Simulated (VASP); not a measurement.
Elastic constants (GPa) of a crystal from LDA (Ceperley-Alder, Perdew-Zunger), VASP's LDA PAW potentials (set 64) in VASP 6.6.1:

```csv
,xx,yy,zz,yz,xz,xy
xx,41.8,4.3,4.3,0.0,0.0,0.0
yy,4.3,41.8,4.3,0.0,0.0,0.0
zz,4.3,4.3,41.8,0.0,0.0,0.0
yz,0.0,0.0,0.0,2.8,0.0,0.0
xz,0.0,0.0,0.0,0.0,2.8,0.0
xy,0.0,0.0,0.0,0.0,0.0,2.8
```

Q: Work out the Voigt, Reuss and Hill moduli, Young's modulus and Poisson's ratio.

A: All eigenvalues are positive (smallest 2.8 GPa), so the crystal is elastically stable (which says nothing of other phases). K_V = (C11+C22+C33+2(C12+C13+C23))/9 = (125.4 + 2×12.9)/9 = 16.8 GPa; G_V = (125.4 − 12.9 + 3×8.4)/15 = 9.2 GPa. From the compliances, K_R = 16.8 GPa and G_R = 4.2 GPa. Hill: K = 16.8 GPa, G = 6.7 GPa, E = 9KG/(3K+G) = 17.8 GPa, ν = (3K−2G)/(2(3K+G)) = 0.324. K/G = 2.50, above Pugh's 1.75; universal anisotropy A^U = 5.81.

Q: With a density of 4.07 g/cm³, what are the mean sound speeds?

A: v_l = √((K+4G/3)/ρ) = 2.52 km/s and v_t = √(G/ρ) = 1.28 km/s. The crystal is CsBr (space group Fm-3m), cubic.

This is the rocksalt form, from a computed database's entry; at ambient conditions CsBr has the CsCl structure (Pm-3m) instead. It was relaxed first, which changed the volume by -11 %.
